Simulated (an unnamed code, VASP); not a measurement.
# Cross-check of SnO2 between VASP and the unnamed code, part 2 of 3

Aim: how closely do two programs agree when they are given the same cell, functional and k mesh? The cell is taken from a series of runs on this material, whose earlier steps may have relaxed, scaled, displaced or heated it; both programs get it as it stands.

VASP 6.6.1 and the unnamed code.

So far: Starting point; the unnamed code: zone-centre phonons, PBE, pair 1; VASP: zone-centre phonons, PBE, pair 1.

**3. VASP: zone-centre phonons, PBE, pair 1 (continued)**

Level of this step: PBE; plane waves and PAW (Sn_d, O) (VASP).

Numbers of over 12 decimals in the logs are rounded to 6 here.

OUTCAR, selected parts (step 3):

```text
ion  position               nearest neighbor table
   1  0.000  0.000  0.353-   3 2.11   2 2.11   3 2.14   2 2.14   3 2.14   2 2.14
   2  0.333  0.667  0.388-   1 2.11   1 2.14   1 2.14
   3  0.667  0.333  0.318-   1 2.11   1 2.14   1 2.14

  LATTYP: Found a base centered orthorhombic cell.
 ALAT       =     3.2918225515
 B/A-ratio  =     1.6980890270
 C/A-ratio  =     8.5994914845

 Subroutine GETGRP returns: Found  4 space group operations
 (whereof  2 operations were pure point group operations)

The static configuration has the point symmetry C_1h.
 The point group associated with its full space group is C_2h.

 Found     25 irreducible k-points:

   k-points           NKPTS =     25   k-points in BZ     NKDIM =     25   number of bands    NBANDS=     19

   dimension x,y,z NGX =    28 NGY =   28 NGZ =  240
   dimension x,y,z NGXF=    56 NGYF=   56 NGZF=  480

   ENCUT  =  600.0 eV  44.10 Ry    6.64 a.u.   6.57  6.48 56.54*2*pi/ulx,y,z

   NELECT =      26.0000    total number of electrons

 k-points in reciprocal lattice and weights: Automatic mesh
   0.00000000  0.00000000  0.00000000       0.012
   0.11111111  0.00000000  0.00000000       0.049
   0.22222222 -0.00000000  0.00000000       0.049
   0.33333333 -0.00000000  0.00000000       0.049
   0.44444444 -0.00000000  0.00000000       0.049
   0.00000000  0.11111111  0.00000000       0.025
   0.11111111  0.11111111  0.00000000       0.049
   0.22222222  0.11111111  0.00000000       0.049
   0.33333333  0.11111111  0.00000000       0.049
[...]
0.00000000  0.44444444  0.00000000       0.025
   0.11111111  0.44444444  0.00000000       0.025

 average (electrostatic) potential at core
       1-111.4857       2 -79.6836       3 -79.6837

  Total       -1.2032362     -0.2362794      0.0159943      0.0000000      0.0083708     -0.0000000
  in kB       -7.4019987     -1.4535298      0.0983929      0.0000000      0.0514953     -0.0000000
  external PRESSURE =      -2.9190452 kB  Pullay stress =       0.0000000 kB

  energy-cutoff  :      600.00
  volume of cell :      260.44
      direct lattice vectors                 reciprocal lattice vectors
     3.291822552  0.000000000  0.000000000     0.303783082  0.178897029  0.000000000
    -1.645911276  2.794903877  0.000000000     0.000000000  0.357794058  0.000000000
     0.000000000  0.000000000 28.308000000     0.000000000  0.000000000  0.035325703

 POSITION                                       TOTAL-FORCE (eV/Angst)
 -----------------------------------------------------------------------------------
      0.00000      0.00000     10.00000         0.000000      0.000000      0.000000
     -0.00000      1.86304     10.99720        -0.000000      0.004301      0.050457
      1.64591      0.93186      9.00280         0.000000     -0.004301     -0.050457
 -----------------------------------------------------------------------------------
    total drift:                                0.000000     -0.000003      0.000018

 Eigenvectors and eigenvalues of the dynamical matrix
 ----------------------------------------------------

   1 f  =   15.267274 THz    95.927112 2PiTHz  509.261443 cm-1    63.140343 meV
             X         Y         Z           dx          dy          dz
      0.000000  0.000000 10.000000     0.000000   -0.044691   -0.458611
     -0.000000  1.863042 10.997200    -0.000000    0.060832    0.624611
      1.645911  0.931862  9.002800    -0.000000    0.060832    0.624611

   2 f  =   13.935658 THz    87.560324 2PiTHz  464.843529 cm-1    57.633226 meV
             X         Y         Z           dx          dy          dz
      0.000000  0.000000 10.000000     0.000000   -0.000000    0.000000
     -0.000000  1.863042 10.997200    -0.000000    0.110277    0.698455
      1.645911  0.931862  9.002800     0.000000   -0.110277   -0.698455

   3 f  =   13.032457 THz    81.885344 2PiTHz  434.715981 cm-1    53.897888 meV
             X         Y         Z           dx          dy          dz
      0.000000  0.000000 10.000000     0.000000    0.000000    0.000000
     -0.000000  1.863042 10.997200    -0.000000    0.698455   -0.110277
      1.645911  0.931862  9.002800     0.000000   -0.698455    0.110277

   4 f  =   12.727775 THz    79.970968 2PiTHz  424.552871 cm-1    52.637824 meV
             X         Y         Z           dx          dy          dz
      0.000000  0.000000 10.000000     0.000000   -0.000000   -0.000000
     -0.000000  1.863042 10.997200    -0.707107   -0.000000    0.000000
      1.645911  0.931862  9.002800     0.707107    0.000000   -0.000000

   5 f  =   11.562030 THz    72.646380 2PiTHz  385.667824 cm-1    47.816694 meV
             X         Y         Z           dx          dy          dz
      0.000000  0.000000 10.000000    -0.000000    0.458351   -0.044637
     -0.000000  1.863042 10.997200     0.000000   -0.624706    0.060851
      1.645911  0.931862  9.002800     0.000000   -0.624706    0.060851

   6 f  =   10.873113 THz    68.317785 2PiTHz  362.688015 cm-1    44.967562 meV
             X         Y         Z           dx          dy          dz
      0.000000  0.000000 10.000000     0.460888    0.000000   -0.000000
     -0.000000  1.863042 10.997200    -0.627528   -0.000000    0.000000
      1.645911  0.931862  9.002800    -0.627528   -0.000000    0.000000

   7 f/i=    0.000111 THz     0.000700 2PiTHz    0.003718 cm-1     0.000461 meV
             X         Y         Z           dx          dy          dz
      0.000000  0.000000 10.000000     0.000000    0.113417    0.880235
     -0.000000  1.863042 10.997200     0.000000    0.041637    0.323152
      1.645911  0.931862  9.002800     0.000000    0.041637    0.323152

   8 f/i=    0.001193 THz     0.007493 2PiTHz    0.039778 cm-1     0.004932 meV
             X         Y         Z           dx          dy          dz
      0.000000  0.000000 10.000000     0.887458   -0.000000   -0.000000
     -0.000000  1.863042 10.997200     0.325897   -0.000000   -0.000000
      1.645911  0.931862  9.002800     0.325897   -0.000000   -0.000000

   9 f/i=    0.003551 THz     0.022312 2PiTHz    0.118449 cm-1     0.014686 meV
             X         Y         Z           dx          dy          dz
      0.000000  0.000000 10.000000    -0.000000    0.880371   -0.113441
     -0.000000  1.863042 10.997200    -0.000000    0.322968   -0.041605
      1.645911  0.931862  9.002800    -0.000000    0.322968   -0.041605

 ELASTIC MODULI CONTR FROM IONIC RELAXATION (kBar)
 Direction    XX          YY          ZZ          XY          YZ          ZX
 --------------------------------------------------------------------------------
 XX         -81.8198    -85.7895   -112.4244      0.0000     -6.5296      0.0000
 YY         -85.7895    -90.3265   -117.5738      0.0000    -14.1985      0.0000
 ZZ        -112.4244   -117.5738   -154.7251      0.0000     -2.9856      0.0000
 XY           0.0000      0.0000      0.0000     -0.0000      0.0000      0.0044
 YZ          -6.5296    -14.1985     -2.9856      0.0000   -144.7618      0.0000
 ZX           0.0000      0.0000      0.0000      0.0044      0.0000   -125.2385
 --------------------------------------------------------------------------------
```

**4. Differences**

Known differences besides the potentials themselves: fixed occupations in the unnamed code, narrow Gaussian smearing in VASP; the unnamed code cuts the interaction across the vacuum, VASP repeats the sheet without a dipole correction; the cutoff is 420 eV in the unnamed code and 600 eV in VASP. Total energies have different zeros and are not compared.

The two programs side by side:

```
             quantity  unnamed  VASP  difference
optical mode 1 (cm⁻¹)   357.5  362.7     -1.42 %
optical mode 2 (cm⁻¹)   380.8  385.7     -1.27 %
optical mode 3 (cm⁻¹)   422.0  424.6     -0.61 %
optical mode 4 (cm⁻¹)   432.1  434.7     -0.61 %
optical mode 5 (cm⁻¹)   465.8  464.8     +0.20 %
optical mode 6 (cm⁻¹)   512.1  509.3     +0.55 %
```

Modes are paired by rising frequency, not by their patterns, so a pair may set unlike modes beside each other; they are those without the splitting of longitudinal modes. Where the cell holds vacuum, a pressure given here is an average over it and none of the material.

**5. The unnamed code: zone-centre phonons, PBE, pair 2**

Second derivatives magnify differences that forces hide, and they need a tight electronic threshold.

The cell is taken from a series of runs on this material, whose earlier steps may have relaxed, scaled, displaced or heated it; both programs get it as it stands.

Contents of input.yaml:

```yaml
crystal:
  lattice:
    - [3.2272770113, 0.0, 0.0]
    - [-1.6136385057, 2.8508019544, 0.0]
    - [0.0, 0.0, 28.308]
  atoms:
    - { symbol: Sn, position: [0.0, 0.0, 0.3532570298] }
    - { symbol: O, position: [0.3334891146, 0.6669782293, 0.3884838849] }
    - { symbol: O, position: [0.6665108854, 0.3330217707, 0.3180301747] }
  periodic: [true, true, false]
kpoints:
  mp_grid: { grid: [9, 9, 1] }
hamiltonian:
  xc: pbe
  pseudopotentials: { kind: paw, paw: { folder: soft_1 } }
scf:
  occupations: { method: fixed }
output:
  eigenvalues: true
phonons:
  method: dfpt
```

Run with:

```console
> dft run input.yaml --threads 4 --pin off --max-ram 16384MiB --backend cpu --events-out ev --progress --plain --runs-dir out
```

Output:

```text
[...]
Crystal: 3 atoms, lattice volume = 260.443 Å³
Basis set: ecut = 420 eV, 5183 PW (Γ), exchange–correlation on 48×48×384 points (8 copies of the dense FFT grid, shifted against one another)
Bands: 17, of which v1, the nominal top of the filled ones, is band 13 counted from 1 (12 counted from 0)
Symmetry: 4 space group operations
[...]
k-point 2: bands = [... 9 lower, -10.2304, -9.4390, -8.6796, -8.3904, -4.1126, -1.4118, 0.2960, 0.7436]
  k-point 24: bands = [... 9 lower, -11.0925, -9.7950, -8.7359, -8.2417, -2.7808, 0.0793, 0.6484, 2.4906]
[...]
ASR residual: 9.037e-5 → 0.000e0 eV/Å²; symmetrization residual: 8.002e-6 eV/Å²
[...]
ASR residual per site (eV/Å²): 7.06e-5 8.99e-5 9.04e-5
  Γ frequencies (cm⁻¹): 0.00 0.00 0.00 356.75 381.73 421.96 432.18 465.68 511.95
[...]
[key lines of the parts left out:]
SCF converged after 10 iterations
Free energy (F): -7158.600307 eV
Fermi energy:    -8.222367 eV
```

The job ended after 27 s (4 threads of Arm Neoverse V2, shared host; peak memory 0.81 GiB).

**6. VASP: zone-centre phonons, PBE, pair 2**

The same cell, functional and mesh now go to VASP, with its own data sets.

Contents of INCAR:

```
SYSTEM = SnO2
PREC = Accurate
ENCUT = 600
EDIFF = 1E-08
NELM = 120
ISMEAR = 0
SIGMA = 0.01
LREAL = .FALSE.
ALGO = Normal
GGA = PE
NBANDS = 19
LORBIT = 11
LWAVE = .FALSE.
LCHARG = .FALSE.
ISIF = 2
IBRION = 8
LASPH = .TRUE.
GGA_COMPAT = .FALSE.
EFERMI = MIDGAP
NELMDL = -8
KPAR = 2
```

Contents of POSCAR:

```
SnO2
1.0
    3.2272770113      0.0000000000      0.0000000000
   -1.6136385057      2.8508019544      0.0000000000
    0.0000000000      0.0000000000     28.3080000000
Sn O
1 2
Direct
    0.0000000000      0.0000000000      0.3532570298
    0.3334891146      0.6669782293      0.3884838849
    0.6665108854      0.3330217707      0.3180301747
```

Contents of KPOINTS:

```
Automatic mesh
0
Gamma
9 9 1
0 0 0
```

Potentials, in the order of the species: Sn_d and O (PBE family, release 64).

Run with:

```console
> mpirun -np 2 vasp_std
```

Output:

```text
[... set-up lines as in an earlier step ...]
 entering main loop
       N       E                     dE             d eps       ncg     rms          rms(c)
DAV:   1     0.249224411410E+03    0.24922E+03   -0.12232E+04  1078   0.123E+03
DAV:   2     0.172602343897E+02   -0.23196E+03   -0.22318E+03  1308   0.276E+02
DAV:   3    -0.202173675684E+02   -0.37478E+02   -0.37373E+02  1226   0.134E+02
DAV:   4    -0.211926984930E+02   -0.97533E+00   -0.97482E+00  1354   0.257E+01
[...]
DAV:  25    -0.181767592236E+02   -0.19281E-06   -0.17591E-09   975   0.178E-04    0.289E-05
DAV:  26    -0.181767592342E+02   -0.10650E-07    0.42531E-11  1153   0.871E-05    0.402E-06
DAV:  27    -0.181767592410E+02   -0.68030E-08    0.95435E-11   816   0.536E-05
   1 F= -.18176759E+02 E0= -.18176759E+02  d E =0.000000E+00
 Linear response reoptimize wavefunctions to high precision
DAV:   1    -0.181767592473E+02   -0.62805E-08    0.11236E-10   944   0.414E-05
DAV:   2    -0.181767592473E+02   -0.16371E-10    0.12954E-10  1018   0.130E-05
 Linear response DOF=           6
 Linear response progress:
[...]
RMM:  13    -0.359444217171E+00    0.25729E-07   -0.10186E-07  1979   0.525E-05    0.241E-06
RMM:  14    -0.359444237597E+00   -0.20426E-07   -0.35678E-08  1979   0.425E-05    0.140E-06
RMM:  15    -0.359444242572E+00   -0.49748E-08    0.76889E-09  1895   0.422E-05    0.872E-07
 first order change of Fermi-energy  -0.61326E-01
 force on displaced ion       2 direction 2 :   0.000  -8.372   0.372
 Linear response progress:
  Degree of freedom:   6/  6
       N       E                     dE             d eps       ncg     rms          rms(c)
RMM:   1    -0.407954205663E+00   -0.40795E+00    0.21453E-01  2008   0.407E+00
RMM:   2    -0.395893056868E+00    0.12061E-01   -0.13734E-02  1686   0.999E-01    0.187E-01
RMM:   3    -0.396785363187E+00   -0.89231E-03   -0.21693E-03  1848   0.317E-01    0.809E-02
RMM:   4    -0.397431259854E+00   -0.64590E-03   -0.31927E-04  1808   0.127E-01    0.396E-02
[...]
RMM:  19    -0.397616947222E+00    0.43142E-07   -0.56858E-09  1947   0.647E-05    0.159E-06
RMM:  20    -0.397616933801E+00    0.13421E-07    0.17860E-08  1956   0.488E-05    0.917E-07
RMM:  21    -0.397616928183E+00    0.56176E-08   -0.57177E-08  1923   0.447E-05    0.528E-07
 first order change of Fermi-energy  -0.17597E+01
 force on displaced ion       2 direction 3 :  -0.000   0.368 -12.326
 Linear response finished
```

OUTCAR, selected parts (step 6):

```text
  Total       -0.2276331     -1.2099806      0.0159500      0.0000000     -0.0085210      0.0000000
  in kB       -1.4003403     -7.4434885      0.0981204      0.0000000     -0.0524193      0.0000000
  external PRESSURE =      -2.9152361 kB  Pullay stress =       0.0000000 kB

 POSITION                                       TOTAL-FORCE (eV/Angst)
 -----------------------------------------------------------------------------------
      0.00000      0.00000     10.00000         0.000000      0.000000      0.000000
     -0.00000      1.90142     10.99720         0.000000     -0.004219      0.050447
      1.61364      0.94938      9.00280        -0.000000      0.004219     -0.050447
 -----------------------------------------------------------------------------------
    total drift:                               -0.000000      0.000003      0.000021

[... 1 part as in an earlier step ...]

[... 1 further part left out ...]
```

**7. Side by side**

Both answers:

```
             quantity  unnamed  VASP  difference
optical mode 1 (cm⁻¹)   356.8  361.9     -1.43 %
optical mode 2 (cm⁻¹)   381.7  386.7     -1.30 %
optical mode 3 (cm⁻¹)   422.0  424.5     -0.61 %
optical mode 4 (cm⁻¹)   432.2  435.4     -0.74 %
optical mode 5 (cm⁻¹)   465.7  464.8     +0.20 %
optical mode 6 (cm⁻¹)   511.9  509.1     +0.55 %
```

Modes are paired by rising frequency, not by their patterns, so a pair may set unlike modes beside each other; they are those without the splitting of longitudinal modes. Where the cell holds vacuum, a pressure given here is an average over it and none of the material.

[end of part 2 of 3]

[Lines on the potential files, build, host, timing and source positions are cut from VASP's logs without a mark.]

[Logs are printed without paths, hosts, clocks, repeated set-up lines and the standing remarks that a program may print on its own settings, such as how far it seeks lower states.]

[Hosts, paths, dates, database ids (printed as entryN), source tags and the programs' standing remarks are cut or masked in the printed files.]

[VASP runs that did not converge can be left out without a line of their own.]
